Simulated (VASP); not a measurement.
These are optB88-vdW, VASP's PBE PAW potentials (set 64) (plane waves; VASP) values and carry that method's errors.

VASP input:

**KPOINTS**
```
k-points along high-symmetry lines
10
Line-mode
Reciprocal
  0.000000   0.000000   0.000000 ! GAMMA
 -0.000000   0.500000   0.000000 ! M

 -0.000000   0.500000   0.000000 ! M
 -0.333333   0.666667   0.000000 ! K

 -0.333333   0.666667   0.000000 ! K
  0.000000   0.000000   0.000000 ! GAMMA

  0.000000   0.000000   0.000000 ! GAMMA
  0.000000   0.000000   0.500000 ! A

  0.000000   0.000000   0.500000 ! A
 -0.000000   0.500000   0.500000 ! L

 -0.000000   0.500000   0.500000 ! L
 -0.333333   0.666667   0.500000 ! H

 -0.333333   0.666667   0.500000 ! H
  0.000000   0.000000   0.500000 ! A

 -0.000000   0.500000   0.500000 ! L
 -0.000000   0.500000   0.000000 ! M

 -0.333333   0.666667   0.500000 ! H
 -0.333333   0.666667   0.000000 ! K
```

### INCAR
```
SYSTEM=Y
PREC=Accurate; ENCUT=520; LREAL=.FALSE.
LASPH=.TRUE.; ICHARG=11
EDIFF=1E-7; NELM=100; ALGO=Normal
LMAXMIX=4
ISMEAR=0; SIGMA=0.05
GGA=BO; LUSE_VDW=.TRUE.; AGGAC=0.0
PARAM1=0.1833333333; PARAM2=0.22
LWAVE=.FALSE.; LCHARG=.FALSE.; LORBIT=11
```

**POSCAR**
```
Y
1
    1.8159414324    -3.1453030964     0.0000000000
    1.8159414324     3.1453030964     0.0000000000
    0.0000000000     0.0000000000     5.5822965011
Y
2
Direct
  0.3333330000   0.6666670000   0.2500000000
  0.6666670000   0.3333330000   0.7500000000
```

POTCAR, in this order: Y_sv (PBE.64 set). Program: vasp_std. Read from the step before: CHGCAR.

Output

### OSZICAR
```
       N       E                     dE             d eps       ncg     rms          rms(c)
DAV:   1     0.946218204217E+02    0.94622E+02   -0.11867E+04  2716   0.140E+03
DAV:   2    -0.102756673820E+00   -0.94725E+02   -0.93671E+02  3359   0.289E+02
DAV:   3    -0.786616672250E+01   -0.77634E+01   -0.76874E+01  5130   0.484E+01
DAV:   4    -0.803402136409E+01   -0.16785E+00   -0.16774E+00  3051   0.822E+00
DAV:   5    -0.803893143721E+01   -0.49101E-02   -0.49098E-02  4107   0.104E+00
DAV:   6    -0.803898231708E+01   -0.50880E-04   -0.50880E-04  3247   0.110E-01
DAV:   7    -0.803898422515E+01   -0.19081E-05   -0.19081E-05  4301   0.167E-02
DAV:   8    -0.803898427526E+01   -0.50105E-07   -0.49892E-07  2867   0.212E-03
   1 F= -.80389843E+01 E0= -.80362994E+01  d E =-.536976E-02
```

### OUTCAR
```
 val. band max:        3.0990387098   @ k =  -0.2593   0.6296   0.5000

 cond. band min:       3.1480934380   @ k =   0.0000   0.5000   0.5000



 k-point     1 :       0.0000    0.0000    0.0000
  band No.  band energies     occupation
      1     -39.6241      2.00000
      2     -39.5344      2.00000
      3     -19.9429      2.00000
      4     -19.4245      2.00000
      5     -19.4245      2.00000
      6     -19.3168      2.00000
      7     -19.3168      2.00000
      8     -19.2634      2.00000
      9      -1.6108      2.00000
     10       1.1928      2.00000
     11       4.2527      0.00000
     12       4.7542      0.00000
     13       4.7542      0.00000
     14       5.2445      0.00000
     15       5.4170      0.00000

 k-point     2 :       0.0000    0.0556    0.0000
  band No.  band energies     occupation
      1     -39.6224      2.00000
      2     -39.5339      2.00000
      3     -19.9369      2.00000
      4     -19.4360      2.00000
      5     -19.4287      2.00000
      6     -19.3291      2.00000
      7     -19.3181      2.00000
      8     -19.2666      2.00000
      9      -1.5436      2.00000
     10       1.2545      2.00000
     11       4.1656      0.00000
     12       4.5738      0.00000
     13       4.8161      0.00000
     14       5.3418      0.00000
     15       5.3855      0.00000

 k-point     3 :       0.0000    0.1111    0.0000
  band No.  band energies     occupation
      1     -39.6175      2.00000
      2     -39.5326      2.00000
      3     -19.9190      2.00000
      4     -19.4693      2.00000
      5     -19.4404      2.00000
      6     -19.3641      2.00000
      7     -19.3219      2.00000
      8     -19.2759      2.00000
      9      -1.3460      2.00000
     10       1.4306      2.00000
     11       3.9282      0.00000
     12       4.2301      0.00000
     13       5.0003      0.00000
     14       5.1532      0.00000
     15       5.4626      0.00000

...
```

The density is held fixed in this step and the k-points lie only on high-symmetry lines, not on a uniform mesh that samples the whole zone, so the total energy printed here is not the crystal's energy. The stress is not to be used either.

The crystal is Y in the hcp structure, a metal: the "val. band max" and "cond. band min" lines give only the sampled levels nearest the Fermi level on this path, and their spacing is no band gap. It was relaxed first.
